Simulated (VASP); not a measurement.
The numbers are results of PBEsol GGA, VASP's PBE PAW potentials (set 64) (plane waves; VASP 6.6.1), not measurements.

Input for VASP

**KPOINTS**
```
k-points along high-symmetry lines
10
Line-mode
Reciprocal
  0.000000   0.000000   0.000000 ! GAMMA
  0.000000   0.000000   0.500000 ! X

  0.000000   0.000000   0.500000 ! X
  0.250000   0.250000   0.250000 ! P

  0.250000   0.250000   0.250000 ! P
  0.000000   0.500000   0.000000 ! N

  0.000000   0.500000   0.000000 ! N
  0.000000   0.000000   0.000000 ! GAMMA

  0.000000   0.000000   0.000000 ! GAMMA
  0.500000   0.500000  -0.500000 ! M

  0.500000   0.500000  -0.500000 ! M
  0.312305   0.687695  -0.312305 ! S

 -0.312305   0.312305   0.312305 ! S_0
  0.000000   0.000000   0.000000 ! GAMMA

  0.000000   0.000000   0.500000 ! X
 -0.124609   0.124609   0.500000 ! R

  0.500000   0.500000  -0.124609 ! G
  0.500000   0.500000  -0.500000 ! M
```

**INCAR**
```
LWAVE  =  .FALSE.
EDIFF  =  1E-7   ! SCF stop (eV)
ENCUT  =  400
LASPH  =  .TRUE.
PREC  =  Accurate
SYSTEM  =  ZnCu2GeS4
ISMEAR  =  0
GGA  =  PS
LORBIT  =  11   ! lm-projected
LMAXMIX  =  4   ! l cut-off of mixed one-centre charges
ALGO  =  Normal   ! blocked Davidson
NELM  =  100   ! most electronic steps
SIGMA  =  0.05
LCHARG  =  .FALSE.
ICHARG  =  11   ! fixed density
LREAL  =  .FALSE.   ! projection in real space or not
```

File POSCAR:
```
ZnCu2GeS4
1.0
 -2.6316828747   2.6316828477   5.2453976056
  2.6316828747  -2.6316828477   5.2453976056
  2.6316828477   2.6316828747  -5.2453976056
Cu Zn Ge S
2 1 1 4
direct
  1.0000000000   1.0000000000   1.0000000000
  0.7500000000   0.2500000000   0.5000000000
  0.2500000000   0.7500000000   0.5000000000
  0.5000000000   0.5000000000   1.0000000000
  0.6302330932   0.6206262901   0.4977341478
  0.1228921424   0.1324989454   0.5022658522
  0.3793737099   0.8771078576   0.0096068029
  0.8675010546   0.3697669068   0.9903931971
```

POTCAR, in this order: Cu Zn Ge_d S (PBE.64 set). Program: vasp_std. Read from the step before: CHGCAR.

The resulting files:

File OSZICAR:
```
       N       E                     dE             d eps       ncg     rms          rms(c)
DAV:   1     0.655686576309E+03    0.65569E+03   -0.28240E+04  9025   0.238E+03
DAV:   2     0.875573542351E+02   -0.56813E+03   -0.55144E+03  7748   0.642E+02
DAV:   3    -0.266262690418E+02   -0.11418E+03   -0.11148E+03  8977   0.209E+02
DAV:   4    -0.353808916257E+02   -0.87546E+01   -0.86816E+01  9973   0.615E+01
DAV:   5    -0.357683739395E+02   -0.38748E+00   -0.38697E+00 11096   0.133E+01
DAV:   6    -0.357804658372E+02   -0.12092E-01   -0.12089E-01 10764   0.235E+00
DAV:   7    -0.357807831658E+02   -0.31733E-03   -0.31728E-03 11680   0.380E-01
DAV:   8    -0.357807886500E+02   -0.54842E-05   -0.54837E-05 10691   0.499E-02
DAV:   9    -0.357807888145E+02   -0.16457E-06   -0.16456E-06 10976   0.773E-03
DAV:  10    -0.357807888176E+02   -0.30450E-08   -0.30430E-08  6576   0.139E-03
   1 F= -.35780789E+02 E0= -.35780789E+02  d E =-.241084E-12
```

### OUTCAR
```
 val. band max:        4.8722216815   @ k =   0.0000   0.0000   0.0000

 cond. band min:       5.5273452150   @ k =   0.0000   0.0000   0.0000



 k-point     1 :       0.0000    0.0000    0.0000
  band No.  band energies     occupation
      1     -20.6460      2.00000
      2     -20.6445      2.00000
      3     -20.6445      2.00000
      4     -20.6022      2.00000
      5     -20.6007      2.00000
      6     -10.2951      2.00000
      7      -8.3574      2.00000
      8      -8.3496      2.00000
      9      -8.3496      2.00000
     10      -4.2784      2.00000
     11      -2.4049      2.00000
     12      -2.3089      2.00000
     13      -2.2961      2.00000
     14      -2.2961      2.00000
     15      -2.2335      2.00000
     16      -1.0271      2.00000
     17      -0.4664      2.00000
     18      -0.3842      2.00000
     19      -0.1672      2.00000
     20      -0.1672      2.00000
     21       0.0116      2.00000
     22       0.9443      2.00000
     23       0.9443      2.00000
     24       1.3455      2.00000
     25       1.4278      2.00000
     26       1.4278      2.00000
     27       2.4962      2.00000
     28       2.5025      2.00000
     29       2.7400      2.00000
     30       3.0175      2.00000
     31       3.0622      2.00000
     32       3.0622      2.00000
     33       3.2258      2.00000
     34       4.7979      2.00000
     35       4.7979      2.00000
     36       4.8722      2.00000
     37       5.5273      0.00000
     38       6.7656      0.00000
     39       7.7200      0.00000
     40       8.6811      0.00000
     41       8.6811      0.00000
     42       9.5606      0.00000
     43       9.7266      0.00000

 k-point     2 :       0.0000    0.0000    0.0556
  band No.  band energies     occupation
      1     -20.6460      2.00000
      2     -20.6445      2.00000
      3     -20.6445      2.00000
      4     -20.6021      2.00000
      5     -20.6006      2.00000
      6     -10.2773      2.00000
...
```

The density is held fixed in this step, so its total energy and stress have no physical meaning.

The structure was generated: ZnCu2GeS4 was put into the kesterite type (I-4), which need not be its known phase. It was relaxed first.
